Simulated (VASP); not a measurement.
The system is GaF.

```
Ga F
1.0
     0.00000    2.57696    2.57696
     2.57696    0.00000    2.57696
     2.57696    2.57696    0.00000
Ga F
1 1
Direct
  0.25000 0.25000 0.25000
  0.00000 0.00000 0.00000
```

The cell was built by a generator and needn't be a form met in nature.

- Program: VASP 6.6.1
- Task: relaxation of cell and atoms
- Functional: PBEsol
- Dispersion: D4
- Potentials or basis: VASP PAW PBE potentials, release 64 (Ga_d, F)
- Cutoff: 600 eV
- k mesh: 9 × 9 × 9
- Occupations: fermi-dirac, width 0.05 eV
- Spin: no spin polarisation

At the start: pressure 9.7 GPa; volume 17.11 Å³/atom.

How do energy, volume and symmetry change on relaxing?

Over 7 steps the energy falls by 136.0 meV/atom and the volume is 21.36 Å³/atom (+24.8 %); space group F-43m (No. 216, to 0.05 Å).

The path:
| step | energy change (eV) | largest force (eV/Å) | pressure (GPa) | volume (Å³) |
| --- | --- | --- | --- | --- |
| 1 | 0.0000 | 0.0000 | 9.69 | 34.23 |
| 2 | -0.2059 | 0.0000 | 5.17 | 39.61 |
| 3 | -0.1563 | 0.0000 | -4.21 | 49.47 |
| 4 | -0.2620 | 0.0000 | -1.89 | 44.32 |
| 5 | -0.2719 | 0.0000 | -0.27 | 42.92 |
| 6 | -0.2720 | 0.0000 | 0.22 | 42.71 |
| 7 | -0.2720 | 0.0000 | 0.13 | 42.72 |

Final structure:
```cif
data_structure
_symmetry_space_group_name_H-M 'P 1'
_symmetry_Int_Tables_number 1
_cell_length_a 3.9238
_cell_length_b 3.9238
_cell_length_c 3.9238
_cell_angle_alpha 60.000
_cell_angle_beta 60.000
_cell_angle_gamma 60.000
_cell_volume 42.72
loop_
_atom_site_label
_atom_site_type_symbol
_atom_site_fract_x
_atom_site_fract_y
_atom_site_fract_z
_atom_site_occupancy
Ga1 Ga 0.25000 0.25000 0.25000 1
F1 F 0.00000 0.00000 0.00000 1
```

Caveat: the volume moved by over 15 % at a fixed basis, so the end points are rough; the PAW data sets were made with another functional, which shifts forces and pressure a little.

The PBEsol+D4 cell relaxation behind this (2 atoms in its input) took 1.9 min of wall time on one MPI rank of AMD EPYC 7R13 (Zen 3). Command: `mpirun -np 1 vasp_std > vasp.out`. The host was shared with other jobs, which can slow a run.
